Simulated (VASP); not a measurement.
Data:

```
CuScO2
1.0
    1.62323     0.93717     5.73481
   -1.62323     0.93717     5.73481
    0.00000    -1.87434     5.73481
Sc Cu O
1 1 2
Direct
  0.50000   0.50000   0.50000
  0.00000   0.00000   0.00000
  0.89281   0.89281   0.89281
  0.10719   0.10719   0.10719
```

Computed with PBE GGA, VASP's PBE PAW potentials (set 64) (plane waves; VASP 6.6.1). Numerical set-up: 500 eV cut-off, Gaussian smearing of 0.050 eV, potentials Sc_sv Cu O.

Estimate the band gap (along the path) with the smallest direct gap where there is one.

```json
{
  "band gap (along the path)": "2.26 eV",
  "smallest direct gap (along the path)": "2.26 eV"
}
```

The structure comes from a computed database's ScCuO2 entry (R-3m); how it stands against other phases isn't given here. It was relaxed first.
